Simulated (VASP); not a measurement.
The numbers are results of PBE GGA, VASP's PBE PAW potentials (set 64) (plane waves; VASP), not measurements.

Input for VASP

File POSCAR:
```
Li(CuP)2
1.0
 -1.9254100000   1.9254100000   4.7325900000
  1.9254100000  -1.9254100000   4.7325900000
  1.9254100000   1.9254100000  -4.7325900000
Li Cu P
1 2 2
Cartesian
  0.0000000000   0.0000000000   0.0000000000
  0.0000000000   1.9254100000   2.3662950000
  1.9254100000   0.0000000000   2.3662950000
 -0.0000000000   0.0000000000   5.7989371788
 -0.0000000000   0.0000000000   3.6662428212
```

**INCAR**
```
! general
SYSTEM   =  Li(CuP)2
PREC     =  Accurate
ENCUT    =  520   ! plane-wave cut-off (eV)
LREAL    =  F   ! projection in real space or not
LASPH    =  T   ! aspherical one-centre terms

! electronic loop
EDIFF    =  1E-6
NELM     =  100   ! most electronic steps
ALGO     =  Normal   ! blocked Davidson
LMAXMIX  =  4

! smearing
ISMEAR   =  1   ! Methfessel-Paxton
SIGMA    =  0.05   ! width (eV)

! functional
GGA      =  PE   ! PBE

! ions
ISIF     =  2   ! forces and stress, cell fixed

! output
LWAVE    =  F
LCHARG   =  F
```

KPOINTS:
```
Automatic mesh
0
Gamma
10 10 10
0 0 0
```

POTCAR, in this order: Li_sv Cu P (PBE.64 set). Program: vasp_std.

**Question.** Predict the energy per atom (σ→0), pressure.

**Answer.** 
| Item | Value |
|---|---|
| energy per atom (σ→0) | -4355 meV/atom |
| pressure | 3.12 GPa |

File OSZICAR:
```
...
DAV:  10    -0.217795462390E+02    0.55805E-03   -0.10949E-02  6895   0.934E-01    0.465E-01
DAV:  11    -0.217769606338E+02    0.25856E-02   -0.17132E-02  6804   0.381E+00    0.125E-01
DAV:  12    -0.217770810457E+02   -0.12041E-03   -0.34698E-03  6901   0.752E-01    0.868E-02
DAV:  13    -0.217770754806E+02    0.55651E-05   -0.18887E-04  6922   0.248E-01    0.692E-02
DAV:  14    -0.217769901661E+02    0.85314E-04   -0.31005E-04  7229   0.480E-01    0.215E-02
DAV:  15    -0.217769964859E+02   -0.63198E-05   -0.58096E-05  6665   0.730E-02    0.106E-02
DAV:  16    -0.217769956213E+02    0.86458E-06   -0.16677E-06  3617   0.354E-02
   1 F= -.21776996E+02 E0= -.21777060E+02  d E =0.193804E-03
```

The structure comes from a computed database's Cu2LiP2 entry (I4/mmm); how it stands against other phases isn't given here. The cell was not relaxed at this level. The run is one of a series of settings (SIGMA = 0.05 against the base run), some of them coarse on purpose. The electron count is odd and the run is not spin-polarised, which forces a metal.
